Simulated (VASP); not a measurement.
# Nb3Cd (Fm-3m) in VASP: notebook

Nb3Cd is run at these levels: r2SCAN; tasks: single point.

Program: VASP 6.6.1. These are calculated values, not measurements. Logs are shortened: lines on timing, memory, paths and dates and some standing lists are left out, and cuts for length are marked.

## (1) The cell of the first run

Symmetry: Fm-3m, No. 225, cubic system. Conventional cell: a = 6.645 Å, b = 6.645 Å, c = 6.645 Å, α = 90.00°, β = 90.00°, γ = 90.00°. Within 3.8 Å of Cd (site symmetry m-3m) lie 14 Nb at 2.88 to 3.32 Å. Within 3.8 Å of Nb (site symmetry m-3m) lie 8 Nb at 2.88 Å and 6 Cd at 3.32 Å. Nb (site symmetry -43m) has 4 Cd at 2.88 Å and 10 Nb at 2.88 to 3.32 Å within 3.8 Å.

## (2) Single point, r2SCAN

File POSCAR:

```
Nb3Cd
1.0
    0.0000000000      3.3227383353      3.3227383353
    3.3227383353      0.0000000000      3.3227383353
    3.3227383353      3.3227383353      0.0000000000
Cd Nb
1 3
Direct
    0.0000000000      0.0000000000      0.0000000000
    0.5000000000      0.5000000000      0.5000000000
    0.2500000000      0.2500000000      0.2500000000
    0.7500000000      0.7500000000      0.7500000000
```

File INCAR.step1:

```
SYSTEM = Nb3Cd
  ALGO = Normal
  EDIFF = 1E-4
  ENCUT = 520
  GGA = PE
  ISMEAR = -1
  LASPH = .TRUE.
  LCHARG = .FALSE.
  LREAL = .FALSE.
  LWAVE = .TRUE.
  NBANDS = 34
  NELM = 60
  PREC = Accurate
  SIGMA = 0.05
```

File INCAR.step2:

```
SYSTEM = Nb3Cd
  ALGO = Normal
  EDIFF = 1E-6
  ENCUT = 520
  ISIF = 2
  ISMEAR = -1
  ISTART = 1
  LASPH = .TRUE.
  LCHARG = .FALSE.
  LMIXTAU = .TRUE.
  LREAL = .FALSE.
  LWAVE = .FALSE.
  METAGGA = R2SCAN
  NBANDS = 34
  NELM = 60
  PREC = Accurate
  SIGMA = 0.05
```

File KPOINTS:

```
k-points
0
G
  5 5 5
  0 0 0
```

Potentials or basis: VASP PAW PBE potentials, release 64 (Cd, Nb_sv).

Started as:

```bash
cat potpaw_PBE.64/Cd/POTCAR potpaw_PBE.64/Nb_sv/POTCAR > POTCAR
cp INCAR.step1 INCAR
mpirun -np 1 vasp_std > vasp.out
cp INCAR.step2 INCAR
mpirun -np 1 vasp_std > vasp.out
```

OUTCAR:

```text
SYSTEM = Nb3Cd
   EDIFF = 1E-6
   ENCUT = 520
   ISIF = 2
   ISMEAR = -1
   ISTART = 1
   LASPH = .TRUE.
   LREAL = .FALSE.
   METAGGA = R2SCAN
   NELM = 60
   PREC = Accurate

 ion  position               nearest neighbor table
   1  0.000  0.000  0.000-   4 2.88   4 2.88   4 2.88   3 2.88   4 2.88   3 2.88   3 2.88   3 2.88
                             2 3.32   2 3.32   2 3.32   2 3.32   2 3.32   2 3.32
   2  0.500  0.500  0.500-   3 2.88   3 2.88   3 2.88   3 2.88   4 2.88   4 2.88   4 2.88   4 2.88
                             1 3.32   1 3.32   1 3.32   1 3.32   1 3.32   1 3.32
   3  0.250  0.250  0.250-   1 2.88   1 2.88   1 2.88   1 2.88   2 2.88   2 2.88   2 2.88   2 2.88

   4  0.750  0.750  0.750-   2 2.88   2 2.88   2 2.88   1 2.88   2 2.88   1 2.88   1 2.88   1 2.88

  LATTYP: Found a face centered cubic cell.
 ALAT       =     6.6454766706

  Lattice vectors:

 A1 = (   0.0000000000,   3.3227383353,   3.3227383353)
 A2 = (   3.3227383353,   0.0000000000,   3.3227383353)
 A3 = (   3.3227383353,   3.3227383353,   0.0000000000)

Analysis of symmetry for initial positions (statically):
=====================================================================
 Subroutine PRICEL returns:
 Original cell was already a primitive cell.

 Routine SETGRP: Setting up the symmetry group for a
 face centered cubic supercell.

 Subroutine GETGRP returns: Found 48 space group operations
 (whereof 48 operations were pure point group operations)
 out of a pool of 48 trial point group operations.

The static configuration has the point symmetry O_h .

Analysis of symmetry for dynamics (positions and initial velocities):
=====================================================================
 Subroutine PRICEL returns:
 Original cell was already a primitive cell.

 Routine SETGRP: Setting up the symmetry group for a
 face centered cubic supercell.

 Subroutine GETGRP returns: Found 48 space group operations
 (whereof 48 operations were pure point group operations)
 out of a pool of 48 trial point group operations.

The dynamic configuration has the point symmetry O_h .

 Subroutine INISYM returns: Found 48 space group operations
 (whereof 48 operations are pure point group operations),
 and found     1 'primitive' translations

----------------------------------------------------------------------------------------

[... 78 lines left out ...]
   LASPH  =      T    aspherical Exc in radial PAW
   ENCUT  =  520.0 eV  38.22 Ry    6.18 a.u.   8.74  8.74  8.74*2*pi/ulx,y,z
   NELM   =     60;   NELMIN=  2; NELMDL=  0     # of ELM steps
   EDIFF  = 0.1E-05   stopping-criterion for ELM
   LREAL  =      F    real-space projection
   EDIFFG = 0.1E-04   stopping-criterion for IOM
   NSW    =      0    number of steps for IOM
   IBRION =     -1    ionic relax: 0-MD 1-quasi-New 2-CG
   NFREE  =      0    steps in history (QN), initial steepest desc. (CG)
   ISIF   =      2    stress and relaxation
   ISYM   =      2    0-nonsym 1-usesym 2-fastsym
   POTIM  = 0.5000    time-step for ionic-motion
   TEBEG  =    0.0;   TEEND  =   0.0 temperature during run
   PSTRESS=    0.0 pullay stress
   NELECT =      51.0000    total number of electrons
   NUPDOWN=      -1.0000    fix difference up-down
   EMIN   =  10.00;   EMAX   =-10.00  energy-range for DOS
   EFERMI =   0.00;   METHOD = LEGACY
   ISMEAR =    -1;   SIGMA  =   0.05  broadening in eV -4-tet -1-fermi 0-gaus
   EFERMI_NEDOS =   21; number of points for ismear=-14 and -15
   IALGO  =     38    algorithm
   IMIX   =      4    mixing-type and parameters
     AMIX     =   0.40;   BMIX     =  1.00
     AMIX_MAG =   1.60;   BMIX_MAG =  1.00
  volume/ion in A,a.u.               =      18.34       123.78
  Fermi-wavevector in a.u.,A,eV,Ry     =   1.450192  2.740465 28.613814  2.103056
  Thomas-Fermi vector in A             =   2.567832
   LORBIT       =      0    0 simple, 1 ext, 2 COOP (PROOUT), +10 PAW based schemes
   METAGGA = R2SCAN    functional components
   LHFCALC =     F    Hartree Fock is set to
   AEXX    =    0.0000 exact exchange contribution
   IVDW    =     0    specifies the selected vdW correction
   LEPSILON=     F    determine dielectric tensor
   LRPA    =     F    only Hartree local field effects (RPA)
 non-spin polarized calculation
  energy-cutoff  :      520.00
  volume of cell :       73.37
 maximum number of plane-waves:      1996
   NGX = 17   NGY = 17   NGZ = 17

 number of electron      51.0000007 magnetization

 Free energy of the ion-electron system (eV)
  ---------------------------------------------------
  ext. energy  EPLUGINS =         0.00000000
  ---------------------------------------------------
  free energy    TOTEN  =       -93.63263212 eV

  energy without entropy =      -93.58239437  energy(sigma->0) =      -93.60751325

 E-fermi :   9.2681     XC(G=0): -13.3880

 val. band max:        9.2491647660   @ k =   0.4000   0.2000   0.0000
 cond. band min:       9.2731056210   @ k =  -0.4000   0.2000   0.0000
 fundamental gap:      0.0239408550
 Fermi energy:         9.2680635010

 k-point     1 :       0.0000    0.0000    0.0000
  band No.  band energies     occupation
      1     -47.4032      2.00000
      2     -47.3158      2.00000
      3     -46.6020      2.00000
      4     -22.8246      2.00000
      5     -22.8246      2.00000
      6     -22.8246      2.00000
[... 359 lines left out ...]
     33      13.2291      0.00000
     34      13.3020      0.00000

------------------------ aborting loop because EDIFF is reached ----------------------------------------

  FORCE on cell =-STRESS in cart. coord.  units (eV):
  Direction    XX          YY          ZZ          XY          YZ          ZX
  --------------------------------------------------------------------------------------
  -------------------------------------------------------------------------------------
  Total        1.0014877      1.0014877      1.0014877      0.0000000     -0.0000000      0.0000000
  in kB       21.8694449     21.8694449     21.8694449      0.0000000     -0.0000000      0.0000000
  external PRESSURE =      21.8694449 kB  Pullay stress =       0.0000000 kB

 VOLUME and BASIS-vectors are now :
 -----------------------------------------------------------------------------
  energy-cutoff  :      520.00
  volume of cell :       73.37
      direct lattice vectors                 reciprocal lattice vectors
     0.000000000  3.322738335  3.322738335    -0.150478295  0.150478295  0.150478295
     3.322738335  0.000000000  3.322738335     0.150478295 -0.150478295  0.150478295
     3.322738335  3.322738335  0.000000000     0.150478295  0.150478295 -0.150478295

 POSITION                                       TOTAL-FORCE (eV/Angst)
 -----------------------------------------------------------------------------------
      0.00000      0.00000      0.00000        -0.000000      0.000000      0.000000
      3.32274      3.32274      3.32274        -0.000000      0.000000      0.000000
      1.66137      1.66137      1.66137         0.000000      0.000000      0.000000
      4.98411      4.98411      4.98411        -0.000000     -0.000000     -0.000000
 -----------------------------------------------------------------------------------
    total drift:                                0.000000      0.000000      0.000000

  FREE ENERGIE OF THE ION-ELECTRON SYSTEM (eV)
  ---------------------------------------------------
  free  energy   TOTEN  =       -93.6326321224 eV

  energy  without entropy=      -93.5823943708  energy(sigma->0) =      -93.60751325
```

OUTCAR.step1:

```text
SYSTEM = Nb3Cd
   EDIFF = 1E-4
   ENCUT = 520
   GGA = PE
   ISMEAR = -1
   LASPH = .TRUE.
[... 583 lines left out ...]
      3.32274      3.32274      3.32274         0.000000      0.000000     -0.000000
      1.66137      1.66137      1.66137        -0.000000     -0.000000     -0.000000
      4.98411      4.98411      4.98411         0.000000      0.000000      0.000000
 -----------------------------------------------------------------------------------
    total drift:                                0.000000      0.000000      0.000000

  FREE ENERGIE OF THE ION-ELECTRON SYSTEM (eV)
  ---------------------------------------------------
  free  energy   TOTEN  =       -30.2995639162 eV

  energy  without entropy=      -30.2465252144  energy(sigma->0) =      -30.27304457
```

OSZICAR.step1:

```text
N       E                     dE             d eps       ncg     rms          rms(c)
DAV:   1     0.629222467596E+03    0.62922E+03   -0.28378E+04   696   0.157E+03
DAV:   2     0.172760766019E+02   -0.61195E+03   -0.59687E+03   748   0.612E+02
DAV:   3    -0.292950246658E+02   -0.46571E+02   -0.44350E+02  1184   0.126E+02
DAV:   4    -0.317921136560E+02   -0.24971E+01   -0.24624E+01  1088   0.274E+01
DAV:   5    -0.319147201251E+02   -0.12261E+00   -0.12217E+00  1126   0.542E+00    0.126E+01
DAV:   6    -0.305955902608E+02    0.13191E+01   -0.52680E+00  1000   0.194E+01    0.675E+00
DAV:   7    -0.304082507149E+02    0.18734E+00   -0.19739E+00  1110   0.965E+00    0.424E+00
DAV:   8    -0.302933542917E+02    0.11490E+00   -0.51203E-01   992   0.609E+00    0.210E+00
DAV:   9    -0.302987730506E+02   -0.54188E-02   -0.61034E-02   886   0.237E+00    0.431E-01
DAV:  10    -0.302993860327E+02   -0.61298E-03   -0.68325E-03  1184   0.713E-01    0.192E-01
DAV:  11    -0.302995754821E+02   -0.18945E-03   -0.56249E-04   832   0.195E-01    0.329E-02
DAV:  12    -0.302995639162E+02    0.11566E-04   -0.38898E-05   472   0.623E-02
   1 F= -.30299564E+02 E0= -.30273045E+02  d E =-.530387E-01
```

Run time: 53 s. Hardware: 1 thread of Intel Xeon 6975P-C (Granite Rapids), shared host; peak memory 0.21 GiB.

Results:

* Free energy: -93.6326 eV
* Pressure: 2.2 GPa

Caveat: the PAW data sets were made with another functional, which shifts forces and pressure a little.

[end of part 1 of 2]
